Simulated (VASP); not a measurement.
Consider the following.

```cif
data_Cs
_chemical_formula_sum 'Cs1'
_space_group_name_H-M_alt 'P 1'
_space_group_IT_number 1
_cell_length_a 5.32291
_cell_length_b 5.32291
_cell_length_c 5.32291
_cell_angle_alpha 109.471
_cell_angle_beta 109.471
_cell_angle_gamma 109.471
loop_
_space_group_symop_operation_xyz
  'x, y, z'
loop_
_atom_site_label
_atom_site_type_symbol
_atom_site_fract_x
_atom_site_fract_y
_atom_site_fract_z
_atom_site_occupancy
Cs1 Cs 0.00000 0.00000 0.00000 1
```

Calculation: PBE GGA, VASP's PBE PAW potentials (set 64) (plane waves; VASP). Numerical set-up: 480 eV cut-off, 8×8×8 Γ-centred mesh, first-order Methfessel-Paxton smearing of 0.10 eV, potentials Cs_sv.

Each relaxation starts from this cell; other phases were not tried. The bcc symmetry is kept throughout, though real caesium leaves bcc for other phases well below 10 GPa.

The cell is relaxed at 10 GPa. What happens?

The volume per atom goes from 116.10 to 36.76 Å³ (-68.3 %), and the conventional cubic cell (two atoms; the cell above is the primitive one) becomes a = 4.189 Å, b = 4.189 Å, c = 4.189 Å, α = 90.00°, β = 90.00°, γ = 90.00°, space group Im-3m.

The cell is relaxed at 20 GPa. What happens?

The volume per atom goes from 116.10 to 28.72 Å³ (-75.3 %), and the conventional cubic cell becomes a = b = c = 3.858 Å, α = β = γ = 90.00°, space group Im-3m.

Failed runs are left out, and for metals the shear rows, which the mesh's noise covers.

The compound is Cs in the bcc structure.
